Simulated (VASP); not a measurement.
Computed with r2SCAN meta-GGA, VASP's PBE PAW potentials (set 64) (plane waves; VASP 6.6.1).

A VASP calculation is set up with these files.

File KPOINTS:
```
Automatic mesh
0
Gamma
8 8 6
```

**INCAR**
```
SYSTEM = Fe3Ge2
PREC = Accurate
ENCUT = 400
EDIFF = 1E-6
NELM = 100
ALGO = Normal
LREAL = .FALSE.
LASPH = .TRUE.
ISMEAR = 1
SIGMA = 0.1
METAGGA = R2SCAN
LMIXTAU = .TRUE.
LMAXMIX = 4
ISPIN = 2
LORBIT = 10
LWAVE = .FALSE.
LCHARG = .FALSE.
IBRION = 2
ISIF = 3
NSW = 60
EDIFFG = -0.02
```

File POSCAR:
```
Fe3Ge2
1
    4.0005073060     0.0000000000    -0.0000000000
   -2.0002536530     3.4645413836    -0.0000000000
    0.0000000000    -0.0000000000     4.9568399803
Fe Ge
3 2
Direct
  0.0000000000   0.0000000000   0.7433248344
  0.0000000000   0.0000000000   0.2566751656
  0.6666670000   0.3333330000   0.0000000000
  0.6666670000   0.3333330000   0.5000000000
  0.3333330000   0.6666670000   0.0000000000
```

POTCAR, in this order: Fe Ge_d (PBE.64 set). Program: vasp_std. The INCAR's line for the spin-polarised start is left out here.

Output

OUTCAR:
```
 ion  position               nearest neighbor table
   1  0.000  0.000  0.743-   2 2.41   2 2.54   4 2.61   4 2.61   4 2.61   5 2.64   3 2.64   3 2.64
                             5 2.64   5 2.64   3 2.64
   2  0.000  0.000  0.257-   1 2.41   1 2.54   4 2.61   4 2.61   4 2.61   3 2.64   5 2.64   3 2.64
                             5 2.64   5 2.64   3 2.64
   3  0.667  0.333  0.000-   5 2.31   5 2.31   5 2.31   4 2.48   4 2.48   1 2.64   2 2.64   1 2.64
                             2 2.64   1 2.64   2 2.64
   4  0.667  0.333  0.500-   3 2.48   3 2.48   1 2.61   2 2.61   1 2.61   2 2.61   1 2.61   2 2.61
  LATTYP: Found a hexagonal cell.
 ALAT       =     4.0005073060
 C/A-ratio  =     1.2390528503
 Subroutine PRICEL returns:
 Original cell was already a primitive cell.
 Subroutine GETGRP returns: Found 12 space group operations
The static configuration has the point symmetry D_3h.
The dynamic configuration has the point symmetry D_3h.
The overall configuration has the point symmetry D_3h.
 Subroutine INISYM returns: Found 12 space group operations
 Subroutine IBZKPT returns following result:
 Found     40 irreducible k-points:

 Following reciprocal coordinates:
            Coordinates               Weight
  0.000000  0.000000  0.000000      1.000000
  0.125000  0.000000  0.000000      6.000000
  0.250000  0.000000  0.000000      6.000000
  0.375000  0.000000  0.000000      6.000000
  0.500000  0.000000  0.000000      3.000000
  0.125000  0.125000  0.000000      6.000000
  0.250000  0.125000  0.000000     12.000000
  0.375000  0.125000  0.000000     12.000000
  0.250000  0.250000  0.000000      6.000000
  0.375000  0.250000  0.000000      6.000000
  0.000000  0.000000  0.166667      2.000000
  0.125000  0.000000  0.166667     12.000000
  0.250000  0.000000  0.166667     12.000000
  0.375000  0.000000  0.166667     12.000000
  0.500000  0.000000  0.166667      6.000000
  0.125000  0.125000  0.166667     12.000000
  0.250000  0.125000  0.166667     24.000000
  0.375000  0.125000  0.166667     24.000000
  0.250000  0.250000  0.166667     12.000000
  0.375000  0.250000  0.166667     12.000000
  0.000000  0.000000  0.333333      2.000000
  0.125000  0.000000  0.333333     12.000000
  0.250000  0.000000  0.333333     12.000000
  0.375000  0.000000  0.333333     12.000000
  0.500000  0.000000  0.333333      6.000000
  0.125000  0.125000  0.333333     12.000000
  0.250000  0.125000  0.333333     24.000000
  0.375000  0.125000  0.333333     24.000000
  0.250000  0.250000  0.333333     12.000000
  0.375000  0.250000  0.333333     12.000000
  0.000000  0.000000  0.500000      1.000000
  0.125000  0.000000  0.500000      6.000000
  0.250000  0.000000  0.500000      6.000000
  0.375000  0.000000  0.500000      6.000000
  0.500000  0.000000  0.500000      3.000000
  0.125000  0.125000  0.500000      6.000000
  0.250000  0.125000  0.500000     12.000000
  0.375000  0.125000  0.500000     12.000000
  0.250000  0.250000  0.500000      6.000000
  0.375000  0.250000  0.500000      6.000000
   k-points           NKPTS =     40   k-points in BZ     NKDIM =     40   number of bands    NBANDS=     35
   number of dos      NEDOS =    301   number of ions     NIONS =      5
   total plane-waves  NPLWV =  25088
   dimension x,y,z NGX =    28 NGY =   28 NGZ =   32
   dimension x,y,z NGXF=    56 NGYF=   56 NGZF=   64
   ions per type =               3   2
   PREC   = accura    normal or accurate (medium, high low for compatibility)
   ISTART =      0    job   : 0-new  1-cont  2-samecut
   ICHARG =      2    charge: 1-file 2-atom 10-const
   ISPIN  =      2    spin polarized calculation?
   LNONCOLLINEAR =      F non collinear calculations
   LSORBIT =      F    spin-orbit coupling
...
```

File OSZICAR:
```
       N       E                     dE             d eps       ncg     rms          rms(c)
DAV:   1     0.402073391221E+03    0.40207E+03   -0.20009E+04  6187   0.325E+03
DAV:   2    -0.166120342685E+01   -0.40373E+03   -0.38606E+03  5600   0.662E+02
DAV:   3    -0.759567568301E+02   -0.74296E+02   -0.70500E+02  5625   0.204E+02
DAV:   4    -0.798179914591E+02   -0.38612E+01   -0.38197E+01  6681   0.571E+01
DAV:   5    -0.799012050240E+02   -0.83214E-01   -0.83119E-01  6564   0.841E+00    0.232E+01
DAV:   6    -0.797119238337E+02    0.18928E+00   -0.74778E+01  6421   0.105E+02    0.454E+01
DAV:   7    -0.755867160426E+02    0.41252E+01   -0.52457E+01  6271   0.940E+01    0.287E+01
DAV:   8    -0.701757285755E+02    0.54110E+01   -0.13088E+01  6541   0.576E+01    0.557E+00
DAV:   9    -0.706686650453E+02   -0.49294E+00   -0.26584E+00  6609   0.129E+01    0.342E+00
DAV:  10    -0.707108522531E+02   -0.42187E-01   -0.31459E-01  7027   0.570E+00    0.168E+00
DAV:  11    -0.707239097188E+02   -0.13057E-01   -0.94180E-02  7863   0.289E+00    0.121E+00
DAV:  12    -0.707251885090E+02   -0.12788E-02   -0.14444E-02  6773   0.162E+00    0.627E-01
DAV:  13    -0.707253094688E+02   -0.12096E-03   -0.56959E-03  7921   0.988E-01    0.284E-01
DAV:  14    -0.707254396122E+02   -0.13014E-03   -0.19476E-03  7554   0.510E-01    0.101E-01
DAV:  15    -0.707255387781E+02   -0.99166E-04   -0.49939E-04  7718   0.203E-01    0.450E-02
DAV:  16    -0.707255537134E+02   -0.14935E-04   -0.83271E-05  5311   0.819E-02    0.238E-02
DAV:  17    -0.707255585374E+02   -0.48240E-05   -0.10943E-05  6060   0.386E-02    0.117E-02
DAV:  18    -0.707255609414E+02   -0.24040E-05   -0.36731E-06  4466   0.215E-02    0.468E-03
DAV:  19    -0.707255614550E+02   -0.51363E-06   -0.75549E-07  3032   0.732E-03
   1 F= -.70725561E+02 E0= -.70725882E+02  d E =-.707256E+02  mag=     7.0685
       N       E                     dE             d eps       ncg     rms          rms(c)
DAV:   1    -0.707290621565E+02   -0.35012E-02   -0.79320E-02  6036   0.362E+00    0.474E-01
DAV:   2    -0.707275803514E+02    0.14818E-02   -0.17769E-02  6447   0.198E+00    0.539E-01
DAV:   3    -0.707276874124E+02   -0.10706E-03   -0.16309E-02  6524   0.211E+00    0.582E-01
DAV:   4    -0.707259110202E+02    0.17764E-02   -0.49988E-03  6928   0.125E+00    0.145E-01
DAV:   5    -0.707257327806E+02    0.17824E-03   -0.42319E-04  7087   0.197E-01    0.569E-02
DAV:   6    -0.707256827276E+02    0.50053E-04   -0.83599E-05  7103   0.108E-01    0.246E-02
DAV:   7    -0.707256743068E+02    0.84208E-05   -0.20765E-05  6941   0.571E-02    0.955E-03
DAV:   8    -0.707256723617E+02    0.19452E-05   -0.36734E-06  5042   0.225E-02    0.650E-03
DAV:   9    -0.707256713570E+02    0.10047E-05   -0.42873E-07  2854   0.973E-03    0.250E-03
DAV:  10    -0.707256704879E+02    0.86903E-06   -0.94135E-08  2836   0.296E-03
   2 F= -.70725670E+02 E0= -.70725951E+02  d E =-.109033E-03  mag=     7.0638
```

OUTCAR:
```
------------------------ aborting loop because EDIFF is reached ----------------------------------------
  FORCE on cell =-STRESS in cart. coord.  units (eV):
  Direction    XX          YY          ZZ          XY          YZ          ZX
  --------------------------------------------------------------------------------------
  Total        0.0812422      0.0812423      0.0893470      0.0000000      0.0000000     -0.0000000
  in kB        1.8996957      1.8996962      2.0892107      0.0000000      0.0000000     -0.0000000
  external PRESSURE =       1.9628676 kB  Pullay stress =       0.0000000 kB
  volume of cell :       68.52
      direct lattice vectors                 reciprocal lattice vectors
     3.998216003 -0.000000000  0.000000000     0.250111550  0.144401953  0.000000000
    -1.999108002  3.462557057 -0.000000000     0.000000000  0.288803905  0.000000000
    -0.000000000  0.000000000  4.949316940    -0.000000000  0.000000000  0.202048083
 POSITION                                       TOTAL-FORCE (eV/Angst)
 -----------------------------------------------------------------------------------
      1.99911      3.46256      3.67759        -0.000000      0.000000     -0.006067
      1.99911      3.46256      1.27172        -0.000000      0.000000      0.006067
      1.99911      1.15418      0.00000        -0.000000      0.000000     -0.000000
      1.99911      1.15418      2.47466         0.000000     -0.000000      0.000000
     -0.00000      2.30837     -0.00000        -0.000000      0.000000      0.000000
 -----------------------------------------------------------------------------------
    total drift:                               -0.000286      0.000169      0.000000
  FREE ENERGIE OF THE ION-ELECTRON SYSTEM (eV)
  ---------------------------------------------------
  free  energy   TOTEN  =       -70.7256704879 eV

  energy  without entropy=      -70.7265126305  energy(sigma->0) =      -70.72595120

 total charge

# of ion       s       p       d       tot
------------------------------------------
    1        0.421   0.504   6.217   7.142
    2        0.421   0.504   6.217   7.142
    3        0.460   0.645   6.425   7.530
    4        1.085   1.261  10.057  12.403
    5        1.113   1.325  10.099  12.537
--------------------------------------------------
tot          3.501   4.240  39.015  46.756

 magnetization (x)

# of ion       s       p       d       tot
------------------------------------------
    1        0.014   0.004   2.720   2.739
    2        0.014   0.004   2.720   2.739
    3        0.007  -0.018   2.046   2.035
    4       -0.009  -0.162  -0.006  -0.177
    5       -0.005  -0.132   0.002  -0.135
--------------------------------------------------
tot          0.022  -0.304   7.482   7.200

 reached required accuracy - stopping structural energy minimisation
```
(Selected blocks of OUTCAR.)

File CONTCAR:
```
Fe3Ge2
   1.00000000000000
     3.9982160034096910   -0.0000000000000000    0.0000000000000000
    -1.9991080017048455    3.4625570566126256   -0.0000000000000000
    -0.0000000000000000    0.0000000000000000    4.9493169399951871
  Fe              Ge
     3     2
Direct
     1.0000000000000000    1.0000000000000000    0.7430509414308106
     1.0000000000000000    1.0000000000000000    0.2569490585691894
     0.6666669999999968    0.3333330000000032    0.0000000000000000
     0.6666669999999968    0.3333330000000032    0.5000000000000000
     0.3333330000000032    0.6666669999999968    0.0000000000000000
```

The run has a spin-polarised start.

The structure comes from a computed database's Fe3Ge2 entry (P-6m2); how it stands against other phases isn't given here. This run relaxes it. Symmetry was kept, so distortions that lower it aren't found. The start is the result of an earlier pass.
